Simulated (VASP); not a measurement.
# CaI2 (P-3m1) in VASP: a series of runs

Runs on CaI2. Level: r2SCAN. Tasks: single point.

Program: VASP 6.6.1. These are calculated values, not measurements. Logs are shortened: lines on timing, memory, paths and dates and some standing lists are left out, and cuts for length are marked.

## (1) The cell of the first run

The structure is trigonal, space group P-3m1 (No. 164). The conventional cell has a = 4.425 Å, b = 4.425 Å, c = 7.027 Å, α = 90.00°, β = 90.00°, γ = 120.00°. Ca (site symmetry -3m) has 6 I at 3.12 Å as nearest neighbours. Around I (site symmetry 3m) lie 3 Ca at 3.12 Å.

The cell was built by a generator and needn't be a form met in nature.

## (2) Single point, r2SCAN (epitaxial_xy strain -1.0%)

POSCAR reads:

```
CaI2
1.0
    4.4251032910      0.0000000000      0.0000000000
   -2.2125516455      3.8322518644      0.0000000000
    0.0000000000      0.0000000000      7.0267364547
Ca I
1 2
Direct
    0.0000000000      0.0000000000      0.0000000000
    0.3333333333      0.6666666667      0.2550312411
    0.6666666667      0.3333333333      0.7449687589
```

INCAR.step1 reads:

```
PREC = Accurate ; ENCUT = 520
ISMEAR = 0 ; SIGMA = 0.01
LREAL = F ; LASPH = T
NELM = 100 ; NBANDS = 19
GGA = PE ; ALGO = Normal
EDIFF = 1E-4 ; LWAVE = T
LCHARG = F
```

INCAR.step2 reads:

```
PREC = Accurate ; ENCUT = 520
EDIFF = 1E-6 ; ISMEAR = 0
SIGMA = 0.01 ; LREAL = F
LASPH = T ; NELM = 100
ALGO = Normal ; ISIF = 2
LWAVE = F ; LCHARG = F
METAGGA = R2SCAN ; LMIXTAU = T
NBANDS = 19 ; ISTART = 1
```

KPOINTS reads:

```
Automatic mesh
0
Gamma
  6 6 4
```

Potentials or basis: VASP PAW PBE potentials, release 64 (Ca_sv, I).

Started as:

```console
cat potpaw_PBE.64/Ca_sv/POTCAR potpaw_PBE.64/I/POTCAR > POTCAR
cp INCAR.step1 INCAR
mpirun -np 1 vasp_std > vasp.out
cp INCAR.step2 INCAR
mpirun -np 1 vasp_std > vasp.out
```

OUTCAR:

```text
PREC = Accurate
   ENCUT = 520
   EDIFF = 1E-6
   ISMEAR = 0
   LREAL = F
   LASPH = T
   NELM = 100
   ISIF = 2
   METAGGA = R2SCAN
   ISTART = 1

 ion  position               nearest neighbor table
   1  0.000  0.000  0.000-   2 3.12   3 3.12   3 3.12   2 3.12   3 3.12   2 3.12
   2  0.333  0.667  0.255-   1 3.12   1 3.12   1 3.12
   3  0.667  0.333  0.745-   1 3.12   1 3.12   1 3.12

  LATTYP: Found a hexagonal cell.
 ALAT       =     4.4251032910
 C/A-ratio  =     1.5879259743

  Lattice vectors:

 A1 = (   4.4251032910,   0.0000000000,   0.0000000000)
 A2 = (  -2.2125516455,   3.8322518644,   0.0000000000)
 A3 = (   0.0000000000,   0.0000000000,   7.0267364547)

Analysis of symmetry for initial positions (statically):
=====================================================================
 Subroutine PRICEL returns:
 Original cell was already a primitive cell.

 Routine SETGRP: Setting up the symmetry group for a
 hexagonal supercell.

 Subroutine GETGRP returns: Found 12 space group operations
 (whereof 12 operations were pure point group operations)
 out of a pool of 24 trial point group operations.

The static configuration has the point symmetry D_3d.

Analysis of symmetry for dynamics (positions and initial velocities):
=====================================================================
 Subroutine PRICEL returns:
 Original cell was already a primitive cell.

 Routine SETGRP: Setting up the symmetry group for a
 hexagonal supercell.

 Subroutine GETGRP returns: Found 12 space group operations
 (whereof 12 operations were pure point group operations)
 out of a pool of 24 trial point group operations.

The dynamic configuration has the point symmetry D_3d.

 Subroutine INISYM returns: Found 12 space group operations
 (whereof 12 operations are pure point group operations),
 and found     1 'primitive' translations

----------------------------------------------------------------------------------------

                                     Primitive cell

  volume of cell :     119.1602

  direct lattice vectors                    reciprocal lattice vectors
     4.425103291  0.000000000  0.000000000     0.225983426  0.130471592  0.000000000
    -2.212551646  3.832251864  0.000000000     0.000000000  0.260943183  0.000000000
     0.000000000  0.000000000  7.026736455     0.000000000  0.000000000  0.142313577

  length of vectors
     4.425103291  4.425103291  7.026736455     0.260943183  0.260943183  0.142313577

  position of ions in fractional coordinates (direct lattice)
     0.000000000  0.000000000  0.000000000
     0.333333333  0.666666667  0.255031241
     0.666666667  0.333333333  0.744968759

  ion indices of the primitive-cell ions
   primitive index   ion index
                 1           1
                 2           2
                 3           3

----------------------------------------------------------------------------------------

 KPOINTS: Automatic mesh

Automatic generation of k-mesh.
 Grid dimensions read from file:
 generate k-points for:    6    6    4

 Generating k-lattice:

  Cartesian coordinates                     Fractional coordinates (reciprocal lattice)
     0.037663904  0.021745265  0.000000000     0.166666667  0.000000000  0.000000000
     0.000000000  0.043490531  0.000000000     0.000000000  0.166666667  0.000000000
     0.000000000  0.000000000  0.035578394     0.000000000  0.000000000  0.250000000

  Length of vectors
     0.043490531  0.043490531  0.035578394

  Shift w.r.t. Gamma in fractional coordinates (k-lattice)
     0.000000000  0.000000000  0.000000000

 Subroutine IBZKPT returns following result:
 ===========================================

 Found     24 irreducible k-points:

 Following reciprocal coordinates:
            Coordinates               Weight
  0.000000  0.000000  0.000000      1.000000
  0.166667  0.000000  0.000000      6.000000
  0.333333  0.000000  0.000000      6.000000
  0.500000  0.000000  0.000000      3.000000
  0.166667  0.166667  0.000000      6.000000
  0.333333  0.166667  0.000000     12.000000
[... 16 lines left out ...]
  0.333333  0.166667  0.500000     12.000000
  0.333333  0.333333  0.500000      2.000000
   k-points           NKPTS =     24   k-points in BZ     NKDIM =     24   number of bands    NBANDS=     19
   number of dos      NEDOS =    301   number of ions     NIONS =      3
   total plane-waves  NPLWV =  69984
   dimension x,y,z NGX =    36 NGY =   36 NGZ =   54
   dimension x,y,z NGXF=    72 NGYF=   72 NGZF=  108
   ions per type =               1   2
   NGX,Y,Z   is equivalent  to a cutoff of  13.52, 13.52, 12.78 a.u.
   NGXF,Y,Z  is equivalent  to a cutoff of  27.05, 27.05, 25.55 a.u.
 SYSTEM =  unknown system
   PREC   = accura    normal or accurate (medium, high low for compatibility)
   ISTART =      1    job   : 0-new  1-cont  2-samecut
   ICHARG =      0    charge: 1-file 2-atom 10-const
   ISPIN  =      1    spin polarized calculation?
   LNONCOLLINEAR =      F non collinear calculations
   LSORBIT =      F    spin-orbit coupling
   LASPH  =      T    aspherical Exc in radial PAW
   ENCUT  =  520.0 eV  38.22 Ry    6.18 a.u.   8.23  8.23 13.07*2*pi/ulx,y,z
   NELM   =    100;   NELMIN=  2; NELMDL=  0     # of ELM steps
   EDIFF  = 0.1E-05   stopping-criterion for ELM
   LREAL  =      F    real-space projection
   EDIFFG = 0.1E-04   stopping-criterion for IOM
   NSW    =      0    number of steps for IOM
   IBRION =     -1    ionic relax: 0-MD 1-quasi-New 2-CG
   NFREE  =      0    steps in history (QN), initial steepest desc. (CG)
   ISIF   =      2    stress and relaxation
   ISYM   =      2    0-nonsym 1-usesym 2-fastsym
   POTIM  = 0.5000    time-step for ionic-motion
   TEBEG  =    0.0;   TEEND  =   0.0 temperature during run
   PSTRESS=    0.0 pullay stress
   NELECT =      24.0000    total number of electrons
   NUPDOWN=      -1.0000    fix difference up-down
   EMIN   =  10.00;   EMAX   =-10.00  energy-range for DOS
   EFERMI =   0.00;   METHOD = LEGACY
   ISMEAR =     0;   SIGMA  =   0.01  broadening in eV -4-tet -1-fermi 0-gaus
   EFERMI_NEDOS =   21; number of points for ismear=-14 and -15
   IALGO  =     38    algorithm
   IMIX   =      4    mixing-type and parameters
     AMIX     =   0.40;   BMIX     =  1.00
     AMIX_MAG =   1.60;   BMIX_MAG =  1.00
  volume/ion in A,a.u.               =      39.72       268.04
  Fermi-wavevector in a.u.,A,eV,Ry     =   0.959625  1.813428 12.529334  0.920880
  Thomas-Fermi vector in A             =   2.088838
   LORBIT       =      0    0 simple, 1 ext, 2 COOP (PROOUT), +10 PAW based schemes
   METAGGA = R2SCAN    functional components
   LHFCALC =     F    Hartree Fock is set to
   AEXX    =    0.0000 exact exchange contribution
   IVDW    =     0    specifies the selected vdW correction
   LEPSILON=     F    determine dielectric tensor
   LRPA    =     F    only Hartree local field effects (RPA)
 non-spin polarized calculation
 Gauss-broadening in eV      SIGMA  =   0.01
  energy-cutoff  :      520.00
  volume of cell :      119.16
 maximum number of plane-waves:      3249
 NGX is ok and might be reduce to    36
   NGX = 17   NGY = 17   NGZ = 27

 number of electron      24.0000000 magnetization

 Free energy of the ion-electron system (eV)
  ---------------------------------------------------
  ext. energy  EPLUGINS =         0.00000000
  ---------------------------------------------------
  free energy    TOTEN  =       -61.70432608 eV

  energy without entropy =      -61.70432608  energy(sigma->0) =      -61.70432608

 E-fermi :   1.4161     XC(G=0):  -8.3155

 val. band max:        1.3364885679   @ k =   0.0000   0.0000   0.0000
 cond. band min:       5.2904191179   @ k =   0.5000   0.0000   0.0000
 fundamental gap:      3.9539305500
 Fermi energy:         1.4161032057

 k-point     1 :       0.0000    0.0000    0.0000
  band No.  band energies     occupation
      1     -40.0434      2.00000
      2     -20.1882      2.00000
      3     -20.1624      2.00000
      4     -20.1624      2.00000
      5     -10.5380      2.00000
      6      -9.9993      2.00000
[... 11 lines left out ...]
     18       7.3049      0.00000
     19       7.3049      0.00000

 k-point     2 :       0.1667    0.0000    0.0000
  band No.  band energies     occupation
      1     -40.0429      2.00000
      2     -20.1847      2.00000
      3     -20.1741      2.00000
      4     -20.1647      2.00000
      5     -10.4363      2.00000
      6      -9.9853      2.00000
[... 11 lines left out ...]
     18       7.4763      0.00000
     19       8.3372      0.00000

 k-point     3 :       0.3333    0.0000    0.0000
  band No.  band energies     occupation
      1     -40.0419      2.00000
      2     -20.1980      2.00000
      3     -20.1769      2.00000
      4     -20.1692      2.00000
      5     -10.2088      2.00000
      6      -9.9689      2.00000
[... 11 lines left out ...]
     18       8.4316      0.00000
     19       8.5185      0.00000

 k-point     4 :       0.5000    0.0000    0.0000
  band No.  band energies     occupation
      1     -40.0414      2.00000
      2     -20.2096      2.00000
      3     -20.1732      2.00000
      4     -20.1716      2.00000
      5     -10.0439      2.00000
      6     -10.0048      2.00000
[... 407 lines left out ...]
     18       8.4504      0.00000
     19       9.0954      0.00000

 k-point    23 :       0.3333    0.1667    0.5000
  band No.  band energies     occupation
      1     -40.0414      2.00000
      2     -20.2030      2.00000
      3     -20.1782      2.00000
      4     -20.1732      2.00000
      5     -10.0480      2.00000
      6      -9.9998      2.00000
[... 11 lines left out ...]
     18       8.1854      0.00000
     19       8.4632      0.00000

 k-point    24 :       0.3333    0.3333    0.5000
  band No.  band energies     occupation
      1     -40.0411      2.00000
      2     -20.1939      2.00000
      3     -20.1939      2.00000
      4     -20.1718      2.00000
      5      -9.9903      2.00000
      6      -9.9903      2.00000
[... 11 lines left out ...]
     18       9.0637      0.00000
     19       9.0637      0.00000

------------------------ aborting loop because EDIFF is reached ----------------------------------------

  FORCE on cell =-STRESS in cart. coord.  units (eV):
  Direction    XX          YY          ZZ          XY          YZ          ZX
  --------------------------------------------------------------------------------------
  -------------------------------------------------------------------------------------
  Total        0.8143306      0.8143306      0.5252239      0.0000000      0.0000000     -0.0000000
  in kB       10.9491446     10.9491446      7.0619392      0.0000000      0.0000000     -0.0000000
  external PRESSURE =       9.6534095 kB  Pullay stress =       0.0000000 kB

 VOLUME and BASIS-vectors are now :
 -----------------------------------------------------------------------------
  energy-cutoff  :      520.00
  volume of cell :      119.16
      direct lattice vectors                 reciprocal lattice vectors
     4.425103291  0.000000000  0.000000000     0.225983426  0.130471592  0.000000000
    -2.212551646  3.832251864  0.000000000     0.000000000  0.260943183  0.000000000
     0.000000000  0.000000000  7.026736455     0.000000000  0.000000000  0.142313577

 POSITION                                       TOTAL-FORCE (eV/Angst)
 -----------------------------------------------------------------------------------
      0.00000      0.00000      0.00000         0.000000      0.000000      0.000000
     -0.00000      2.55483      1.79204        -0.000000      0.000000      0.007622
      2.21255      1.27742      5.23470        -0.000000     -0.000000     -0.007622
 -----------------------------------------------------------------------------------
    total drift:                               -0.000000     -0.000000      0.000000

  FREE ENERGIE OF THE ION-ELECTRON SYSTEM (eV)
  ---------------------------------------------------
  free  energy   TOTEN  =       -61.7043260770 eV

  energy  without entropy=      -61.7043260770  energy(sigma->0) =      -61.70432608
```

It took 3.8 min on 1 thread of Intel Xeon Platinum 8259CL at 2.50GHz (Skylake/Cascade Lake), shared host; peak memory 0.3 GiB.

Results:

- Free energy: -61.7043 eV
- Pressure: 1.0 GPa
- Largest force: 0.008 eV/Å
- Band gap on the k mesh: 3.95 eV, indirect (least direct gap 4.71 eV)

Forces on the atoms (eV/Å):
```
Ca   0.000  0.000  0.000
I    0.000  0.000  0.008
I    0.000  0.000 -0.008
```

Levels at points of the mesh, in eV from the valence-band top:
| k point | band 9 | band 10 | band 11 | band 12 | band 13 | band 14 | band 15 | band 16 |
| --- | --- | --- | --- | --- | --- | --- | --- | --- |
| (0.00, 0.00, 0.00) | -0.92 | -0.16 | -0.16 | 0.00 | 4.96 | 4.97 | 4.97 | 5.14 |
| (0.50, 0.00, 0.00) | -1.48 | -1.06 | -1.05 | -0.83 | 3.95 | 5.93 | 6.05 | 6.47 |
| (0.00, 0.00, 0.50) | -0.82 | -0.82 | -0.30 | -0.30 | 4.89 | 4.92 | 4.92 | 6.07 |
| (0.50, 0.00, 0.50) | -1.07 | -1.01 | -0.80 | -0.71 | 4.08 | 5.92 | 5.95 | 6.01 |

Caveat: the PAW data sets were made with another functional, which shifts forces and pressure a little; spin-orbit coupling is left out, which moves the levels of the heavy elements. A k mesh can miss the band edges.

## (3) Single point, r2SCAN (uniaxial_z strain +5.4%)

POSCAR reads:

```
CaI2
1.0
    4.4679960531      0.0000000000      0.0000000000
   -2.2339980266      3.8693980860      0.0000000000
    0.0000000000      0.0000000000      7.3476423094
Ca I
1 2
Direct
    0.0000000000      0.0000000000      0.0000000000
    0.3333333333      0.6666666667      0.2436325917
    0.6666666667      0.3333333333      0.7563674083
```

INCAR.step1 reads:

```
PREC     = Accurate       # precision mode
ENCUT    = 520            # plane-wave cutoff, eV
ISMEAR   = 0              # smearing method
SIGMA    = 0.01           # smearing width, eV
LREAL    = F              # projectors in reciprocal space
LASPH    = T              # aspherical terms in the spheres
NELM     = 100            # most SCF steps
NBANDS   = 19             # bands
GGA      = PE             # functional
ALGO     = Normal         # electronic algorithm
EDIFF    = 1E-4           # SCF threshold, eV
LWAVE    = T              # write WAVECAR
LCHARG   = F              # write CHGCAR
```

INCAR.step2 reads:

```
PREC     = Accurate       # precision mode
ENCUT    = 520            # plane-wave cutoff, eV
EDIFF    = 1E-6           # SCF threshold, eV
ISMEAR   = 0              # smearing method
SIGMA    = 0.01           # smearing width, eV
LREAL    = F              # projectors in reciprocal space
LASPH    = T              # aspherical terms in the spheres
NELM     = 100            # most SCF steps
ALGO     = Normal         # electronic algorithm
ISIF     = 2              # what is computed and relaxed
LWAVE    = F              # write WAVECAR
LCHARG   = T              # write CHGCAR
METAGGA  = R2SCAN         # meta-GGA
LMIXTAU  = T            
LELF     = T              # ELF
LVHAR    = T            
NBANDS   = 19             # bands
ISTART   = 1
```

KPOINTS reads:

```
regular mesh
0
Gamma
  6 6 4
```

Potentials or basis: VASP PAW PBE potentials, release 64 (Ca_sv, I).

Started as:

```console
cat potpaw_PBE.64/Ca_sv/POTCAR potpaw_PBE.64/I/POTCAR > POTCAR
cp INCAR.step1 INCAR
mpirun -np 1 vasp_std > vasp.out
cp INCAR.step2 INCAR
mpirun -np 1 vasp_std > vasp.out
```

Wall time 3.6 min (1 thread of Intel Xeon Platinum 8259CL at 2.50GHz (Skylake/Cascade Lake), shared host); peak memory 0.31 GiB.

The run converged. Its results:

```yaml
Free_energy: -61.7250 eV
Pressure: 0.3 GPa
Largest_force: 0.008 eV/Å
Band_gap_on_the_k_mesh: 4.19 eV, indirect (least direct gap 4.79 eV)
```

Forces on the atoms (eV/Å):
```
Ca   0.000  0.000  0.000
I    0.000  0.000  0.008
I    0.000  0.000 -0.008
```

Stress tensor (GPa, compression positive):
```
 0.43  0.00  0.00
 0.00  0.43  0.00
 0.00  0.00 -0.03
```

Levels at points of the mesh, in eV from the valence-band top:
```
           k point  band 9  band 10  band 11  band 12  band 13  band 14  band 15  band 16
(0.00, 0.00, 0.00)   -0.74    -0.05    -0.05     0.00     5.06     5.10     5.10     5.25
(0.50, 0.00, 0.00)   -1.17    -0.86    -0.83    -0.70     4.19     6.00     6.13     6.56
(0.00, 0.00, 0.50)   -0.68    -0.68    -0.12    -0.12     5.06     5.07     5.07     6.14
(0.50, 0.00, 0.50)   -0.84    -0.83    -0.69    -0.64     4.26     6.02     6.11     6.13
```

Caveat: the PAW data sets were made with another functional, which shifts forces and pressure a little; spin-orbit coupling is left out, which moves the levels of the heavy elements.
